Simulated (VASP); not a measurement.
Given:

```yaml
crystal:
  lattice:
    - [8.05093, 0.00000, 0.00000]
    - [-4.02546, 6.97231, 0.00000]
    - [0.00000, 0.00000, 3.08352]
  atoms:
    - { symbol: Ge, position: [0.82581, 0.24127, 0.78849] }
    - { symbol: Ge, position: [0.17768, 0.76700, 0.24058] }
    - { symbol: Ge, position: [0.58418, 0.81552, 0.21779] }
    - { symbol: Ge, position: [0.42678, 0.18444, 0.75980] }
    - { symbol: Ge, position: [0.75622, 0.58606, 0.73824] }
    - { symbol: Ge, position: [0.25188, 0.41023, 0.22485] }
    - { symbol: N, position: [0.68155, 0.33958, 0.77454] }
    - { symbol: N, position: [0.32390, 0.67296, 0.23941] }
    - { symbol: N, position: [0.65193, 0.95443, 0.75021] }
    - { symbol: N, position: [0.33062, 0.03334, 0.27665] }
    - { symbol: N, position: [0.68399, 0.66626, 0.24771] }
    - { symbol: N, position: [0.31406, 0.33995, 0.74686] }
    - { symbol: N, position: [0.02303, 0.68744, 0.77528] }
    - { symbol: N, position: [0.96837, 0.30151, 0.21959] }
```

Level of theory: LDA (Ceperley-Alder, Perdew-Zunger), VASP's LDA PAW potentials (set 64) (plane waves; VASP). Numerical set-up: LREAL = Auto, 400 eV cut-off, 2×2×5 Γ-centred mesh shifted by (0.5, 0.5, 0.5), Gaussian smearing of 0.010 eV, potentials Ge_d N.

At this cut-off the stress carries a Pulay error, which pulls relaxed volumes low.

Q: Estimate the energy per atom (σ→0), pressure.

A: 
- energy per atom (σ→0): -7.435 eV/atom
- pressure: -20.7 kbar

Total energies compare only between runs with the same potentials, cut-off and functional.

The structure comes from a computed database's Ge3N4 entry; how it stands against other phases isn't given here. The cell was not relaxed at this level, atoms are displaced from their ideal sites. The k-mesh is coarse (spacing up to 0.45 per Å, 2π included), so the numbers may not be converged in it.
